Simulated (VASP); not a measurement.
# NaAuO3 (Cmmm) in VASP: single point with r2SCAN

Aim: the single point of NaAuO3 with r2SCAN.

Everything below comes from runs of VASP 6.6.1. Logs are shortened: lines on timing, memory, paths and dates and some standing lists are left out, and cuts for length are marked.

## (1) The cell of the first run

The structure is orthorhombic, space group Cmmm (No. 65). The conventional cell has a = 5.124 Å, b = 5.677 Å, c = 3.609 Å, α = 90.00°, β = 90.00°, γ = 90.00°. Within 2.4 Å of Na (site symmetry mmm) lie 6 O at 1.80 to 1.91 Å. Within 3.4 Å of Au (site symmetry mmm) lie 12 O at 2.56 to 2.84 Å and 8 Na at 3.13 to 3.36 Å. O (site symmetry mmm) has 2 Na at 1.80 Å within 2.4 Å. Within 2.7 Å of O (site symmetry 2/m) lie 2 Na at 1.91 Å and 6 O at 2.56 to 2.63 Å and 4 Au at 2.63 Å.

## (2) Single point, r2SCAN

File POSCAR:

```
NaAuO3
1.0
    2.5621580000      2.8384250000      0.0000000000
    2.5621580000     -2.8384250000      0.0000000000
    0.0000000000      0.0000000000     -3.6093000000
Na Au O
1 1 3
Direct
    0.0000000000      0.0000000000      0.0000000000
    0.5000000000      0.5000000000      0.5000000000
    0.0000000000      0.0000000000      0.5000000000
    0.5000000000      0.0000000000      0.0000000000
    0.0000000000      0.5000000000      0.0000000000
```

File INCAR.step1:

```
SYSTEM = NaAuO3
ALGO = Normal
EDIFF = 1E-4
ENCUT = 520
GGA = PE
ISMEAR = -1
LASPH = .TRUE.
LCHARG = .FALSE.
LREAL = .FALSE.
LWAVE = .TRUE.
NBANDS = 26
NELM = 60
PREC = Accurate
SIGMA = 0.1
```

File INCAR.step2:

```
SYSTEM = NaAuO3
ALGO = Normal
EDIFF = 1E-7
ENCUT = 520
ISIF = 2
ISMEAR = -1
ISTART = 1
LASPH = .TRUE.
LCHARG = .FALSE.
LMIXTAU = .TRUE.
LREAL = .FALSE.
LWAVE = .FALSE.
METAGGA = R2SCAN
NBANDS = 26
NELM = 60
PREC = Accurate
SIGMA = 0.1
```

File KPOINTS:

```
k-points
0
G
  8 8 9
  0 0 0
```

Potentials or basis: VASP PAW PBE potentials, release 64 (Na_pv, Au, O).

Command:

```bash
$ cat potpaw_PBE.64/Na_pv/POTCAR potpaw_PBE.64/Au/POTCAR potpaw_PBE.64/O/POTCAR > POTCAR
$ cp INCAR.step1 INCAR
$ mpirun -np 1 vasp_std > vasp.out
$ cp INCAR.step2 INCAR
$ mpirun -np 1 vasp_std > vasp.out
```

OUTCAR:

```text
SYSTEM = NaAuO3
   EDIFF = 1E-7
   ENCUT = 520
   ISIF = 2
   ISMEAR = -1
   ISTART = 1
   LASPH = .TRUE.
   LREAL = .FALSE.
   METAGGA = R2SCAN
   NELM = 60
   PREC = Accurate

 ion  position               nearest neighbor table
   1  0.000  0.000  0.000-   3 1.80   3 1.80   5 1.91   4 1.91   5 1.91   4 1.91   2 3.13   2 3.13
                             2 3.13   2 3.13
   2  0.500  0.500  0.500-   3 2.56   3 2.56   5 2.63   4 2.63   5 2.63   4 2.63   4 2.63   5 2.63
                             5 2.63   4 2.63   1 3.13   1 3.13   1 3.13   1 3.13
   3  0.000  0.000  0.500-   1 1.80   1 1.80   2 2.56   2 2.56
   4  0.500  0.000  0.000-   1 1.91   1 1.91   2 2.63   2 2.63   2 2.63   2 2.63
   5  0.000  0.500  0.000-   1 1.91   1 1.91   2 2.63   2 2.63   2 2.63   2 2.63

  LATTYP: Found a base centered orthorhombic cell.
 ALAT       =     5.1243160000
 B/A-ratio  =     1.1078259030
 C/A-ratio  =     0.7043476632

  Lattice vectors:

 A1 = (   2.5621580000,   2.8384250000,   0.0000000000)
 A2 = (   2.5621580000,  -2.8384250000,   0.0000000000)
 A3 = (   0.0000000000,   0.0000000000,  -3.6093000000)

Analysis of symmetry for initial positions (statically):
=====================================================================
 Subroutine PRICEL returns:
 Original cell was already a primitive cell.

 Routine SETGRP: Setting up the symmetry group for a
 base centered orthorhombic supercell.

 Subroutine GETGRP returns: Found  8 space group operations
 (whereof  8 operations were pure point group operations)
 out of a pool of  8 trial point group operations.

The static configuration has the point symmetry D_2h.

Analysis of symmetry for dynamics (positions and initial velocities):
=====================================================================
 Subroutine PRICEL returns:
 Original cell was already a primitive cell.

 Routine SETGRP: Setting up the symmetry group for a
 base centered orthorhombic supercell.

 Subroutine GETGRP returns: Found  8 space group operations
 (whereof  8 operations were pure point group operations)
 out of a pool of  8 trial point group operations.

The dynamic configuration has the point symmetry D_2h.

 Subroutine INISYM returns: Found  8 space group operations
 (whereof  8 operations are pure point group operations),
 and found     1 'primitive' translations

----------------------------------------------------------------------------------------

                                     Primitive cell

  volume of cell :      52.4972

  direct lattice vectors                    reciprocal lattice vectors
     2.562158000  2.838425000  0.000000000     0.195147996  0.176154029  0.000000000
     2.562158000 -2.838425000  0.000000000     0.195147996 -0.176154029  0.000000000
     0.000000000  0.000000000 -3.609300000     0.000000000  0.000000000 -0.277062034

  length of vectors
     3.823782172  3.823782172  3.609300000     0.262893481  0.262893481  0.277062034

  position of ions in fractional coordinates (direct lattice)
     0.000000000  0.000000000  0.000000000
     0.500000000  0.500000000  0.500000000
     0.000000000  0.000000000  0.500000000
     0.500000000  0.000000000  0.000000000
     0.000000000  0.500000000  0.000000000

  ion indices of the primitive-cell ions
   primitive index   ion index
                 1           1
                 2           2
                 3           3
                 4           4
                 5           5

----------------------------------------------------------------------------------------

 KPOINTS: k-points

Automatic generation of k-mesh.
 Grid dimensions read from file:
 generate k-points for:    8    8    9

 Generating k-lattice:

  Cartesian coordinates                     Fractional coordinates (reciprocal lattice)
     0.024393500  0.022019254  0.000000000     0.125000000  0.000000000  0.000000000
     0.024393500 -0.022019254  0.000000000     0.000000000  0.125000000  0.000000000
     0.000000000  0.000000000 -0.030784670     0.000000000  0.000000000  0.111111111

  Length of vectors
     0.032861685  0.032861685  0.030784670

  Shift w.r.t. Gamma in fractional coordinates (k-lattice)
     0.000000000  0.000000000  0.000000000

 Subroutine IBZKPT returns following result:
 ===========================================

 Found    105 irreducible k-points:

 Following reciprocal coordinates:
            Coordinates               Weight
  0.000000  0.000000  0.000000      1.000000
  0.125000  0.000000  0.000000      4.000000
  0.250000  0.000000  0.000000      4.000000
  0.375000  0.000000  0.000000      4.000000
  0.500000  0.000000  0.000000      2.000000
  0.125000  0.125000  0.000000      2.000000
[... 16 lines left out ...]
  0.125000  0.000000  0.111111      8.000000
  0.250000  0.000000  0.111111      8.000000
 [... further k-points ...]
   k-points           NKPTS =    105   k-points in BZ     NKDIM =    105   number of bands    NBANDS=     26
   number of dos      NEDOS =    301   number of ions     NIONS =      5
   total plane-waves  NPLWV =  21952
   dimension x,y,z NGX =    28 NGY =   28 NGZ =   28
   dimension x,y,z NGXF=    56 NGYF=   56 NGZF=   56
   ions per type =               1   1   3
   NGX,Y,Z   is equivalent  to a cutoff of  12.17, 12.17, 12.90 a.u.
   NGXF,Y,Z  is equivalent  to a cutoff of  24.35, 24.35, 25.79 a.u.
 SYSTEM =  NaAuO3
   PREC   = accura    normal or accurate (medium, high low for compatibility)
   ISTART =      1    job   : 0-new  1-cont  2-samecut
   ICHARG =      0    charge: 1-file 2-atom 10-const
   ISPIN  =      1    spin polarized calculation?
   LNONCOLLINEAR =      F non collinear calculations
   LSORBIT =      F    spin-orbit coupling
   LASPH  =      T    aspherical Exc in radial PAW
   ENCUT  =  520.0 eV  38.22 Ry    6.18 a.u.   7.11  7.11  6.71*2*pi/ulx,y,z
   NELM   =     60;   NELMIN=  2; NELMDL=  0     # of ELM steps
   EDIFF  = 0.1E-06   stopping-criterion for ELM
   LREAL  =      F    real-space projection
   EDIFFG = 0.1E-05   stopping-criterion for IOM
   NSW    =      0    number of steps for IOM
   IBRION =     -1    ionic relax: 0-MD 1-quasi-New 2-CG
   NFREE  =      0    steps in history (QN), initial steepest desc. (CG)
   ISIF   =      2    stress and relaxation
   ISYM   =      2    0-nonsym 1-usesym 2-fastsym
   POTIM  = 0.5000    time-step for ionic-motion
   TEBEG  =    0.0;   TEEND  =   0.0 temperature during run
   PSTRESS=    0.0 pullay stress
   NELECT =      36.0000    total number of electrons
   NUPDOWN=      -1.0000    fix difference up-down
   EMIN   =  10.00;   EMAX   =-10.00  energy-range for DOS
   EFERMI =   0.00;   METHOD = LEGACY
   ISMEAR =    -1;   SIGMA  =   0.10  broadening in eV -4-tet -1-fermi 0-gaus
   EFERMI_NEDOS =   21; number of points for ismear=-14 and -15
   IALGO  =     38    algorithm
   IMIX   =      4    mixing-type and parameters
     AMIX     =   0.40;   BMIX     =  1.00
     AMIX_MAG =   1.60;   BMIX_MAG =  1.00
  volume/ion in A,a.u.               =      10.50        70.85
  Fermi-wavevector in a.u.,A,eV,Ry     =   1.443655  2.728113 28.356462  2.084141
  Thomas-Fermi vector in A             =   2.562039
   LORBIT       =      0    0 simple, 1 ext, 2 COOP (PROOUT), +10 PAW based schemes
   METAGGA = R2SCAN    functional components
   LHFCALC =     F    Hartree Fock is set to
   AEXX    =    0.0000 exact exchange contribution
   IVDW    =     0    specifies the selected vdW correction
   LEPSILON=     F    determine dielectric tensor
   LRPA    =     F    only Hartree local field effects (RPA)
 non-spin polarized calculation
  energy-cutoff  :      520.00
  volume of cell :       52.50
 maximum number of plane-waves:      1440
   NGX = 15   NGY = 15   NGZ = 13

 number of electron      35.9999985 magnetization

 Free energy of the ion-electron system (eV)
  ---------------------------------------------------
  ext. energy  EPLUGINS =         0.00000000
  ---------------------------------------------------
  free energy    TOTEN  =       -65.71501718 eV

  energy without entropy =      -65.46505679  energy(sigma->0) =      -65.59003698

 E-fermi :   3.0560     XC(G=0): -12.4165

 val. band max:        3.0545935402   @ k =   0.5000   0.3750   0.1111
 cond. band min:       3.0572077925   @ k =   0.3750   0.3750   0.1111
 fundamental gap:      0.0026142523
 Fermi energy:         3.0560246768

 k-point     1 :       0.0000    0.0000    0.0000
  band No.  band energies     occupation
      1     -16.5531      2.00000
      2     -16.3569      2.00000
      3     -16.3357      2.00000
      4     -15.6274      2.00000
      5     -13.9431      2.00000
      6     -13.8652      2.00000
[... 18 lines left out ...]
     25      18.5917      0.00000
     26      18.9521      0.00000

 k-point     2 :       0.1250    0.0000    0.0000
  band No.  band energies     occupation
      1     -16.5663      2.00000
      2     -16.5520      2.00000
      3     -16.3438      2.00000
      4     -15.4464      2.00000
      5     -13.8913      2.00000
      6     -13.8129      2.00000
[... 18 lines left out ...]
     25      18.9019      0.00000
     26      19.9451      0.00000

 k-point     3 :       0.2500    0.0000    0.0000
  band No.  band energies     occupation
      1     -16.9037      2.00000
      2     -16.5493      2.00000
      3     -16.3415      2.00000
      4     -15.2008      2.00000
      5     -13.8579      2.00000
      6     -13.5929      2.00000
[... 18 lines left out ...]
     25      19.4585      0.00000
     26      20.8926      0.00000

 k-point     4 :       0.3750    0.0000    0.0000
  band No.  band energies     occupation
      1     -17.1469      2.00000
      2     -16.5466      2.00000
      3     -16.3390      2.00000
      4     -15.0458      2.00000
      5     -13.8356      2.00000
      6     -13.3638      2.00000
[... 18 lines left out ...]
     25      20.1480      0.00000
     26      21.2454      0.00000
[... 496 lines left out ...]
      1     -16.8014      2.00000
      2     -16.3550      2.00000
      3     -16.3339      2.00000
      4     -15.4447      2.00000
      5     -13.9331      2.00000
      6     -13.7223      2.00000
[... 18 lines left out ...]
     25      19.1326      0.00000
     26      19.7678      0.00000

 k-point    23 :       0.1250    0.0000    0.1111
  band No.  band energies     occupation
      1     -16.8045      2.00000
      2     -16.5435      2.00000
      3     -16.3419      2.00000
      4     -15.2731      2.00000
      5     -13.8621      2.00000
      6     -13.6974      2.00000
[... 18 lines left out ...]
     25      19.4974      0.00000
     26      20.3604      0.00000

 k-point    24 :       0.2500    0.0000    0.1111
  band No.  band energies     occupation
      1     -16.9149      2.00000
      2     -16.7577      2.00000
      3     -16.3395      2.00000
      4     -15.0264      2.00000
      5     -13.7598      2.00000
      6     -13.5587      2.00000
[... 18 lines left out ...]
     25      19.8292      0.00000
     26      21.1455      0.00000

 [... further k-points ...]
[... 5 lines left out ...]
  --------------------------------------------------------------------------------------
  -------------------------------------------------------------------------------------
  Total        3.3521217      8.6251809     11.7179153      0.0000000      0.0000000      0.0000000
  in kB      102.3043384    263.2343044    357.6223288      0.0000000      0.0000000      0.0000000
  external PRESSURE =     241.0536572 kB  Pullay stress =       0.0000000 kB

 VOLUME and BASIS-vectors are now :
 -----------------------------------------------------------------------------
  energy-cutoff  :      520.00
  volume of cell :       52.50
      direct lattice vectors                 reciprocal lattice vectors
     2.562158000  2.838425000  0.000000000     0.195147996  0.176154029  0.000000000
     2.562158000 -2.838425000  0.000000000     0.195147996 -0.176154029  0.000000000
     0.000000000  0.000000000 -3.609300000     0.000000000  0.000000000 -0.277062034

 POSITION                                       TOTAL-FORCE (eV/Angst)
 -----------------------------------------------------------------------------------
      0.00000      0.00000      0.00000         0.000000      0.000000      0.000000
      2.56216      0.00000     -1.80465        -0.000000     -0.000000      0.000000
      0.00000      0.00000     -1.80465         0.000000      0.000000      0.000000
      1.28108      1.41921      0.00000         0.000000      0.000000      0.000000
      1.28108     -1.41921      0.00000         0.000000      0.000000      0.000000
 -----------------------------------------------------------------------------------
    total drift:                                0.000000     -0.000000      0.000000

  FREE ENERGIE OF THE ION-ELECTRON SYSTEM (eV)
  ---------------------------------------------------
  free  energy   TOTEN  =       -65.7150171795 eV

  energy  without entropy=      -65.4650567866  energy(sigma->0) =      -65.59003698
```

Wall time 8.7 min (1 thread of Oxide Virtual Turin-like, shared host); peak memory 0.23 GiB.

Results:

```
Free energy            : -65.7150 eV
Pressure               : 24.1 GPa
Band gap on the k mesh : zero (bands 18 and 19 overlap by 0.35 eV)
```

Stress tensor (GPa, compression positive):
```
10.23  0.00  0.00
 0.00 26.32  0.00
 0.00  0.00 35.76
```

Levels at points of the mesh, in eV from the Fermi level:
```tsv
k point	band 14	band 15	band 16	band 17	band 18	band 19	band 20	band 21	band 22	band 23
(0.00, 0.00, 0.00)	-2.44	-1.38	-1.08	-0.87	0.10	0.40	0.40	1.10	14.27	14.92
(0.50, 0.00, 0.00)	-1.77	-1.58	-0.67	-0.33	0.07	0.49	0.51	4.87	8.42	12.81
(0.50, 0.50, 0.00)	-1.85	-1.54	-0.53	-0.43	0.17	0.20	0.52	5.17	9.83	10.85
```

Caveat: the pressure is far from zero, so the cell isn’t at rest at this level; the potentials were made for another functional, which shifts forces and pressure; spin-orbit coupling is left out, which moves the levels of the heavy elements.
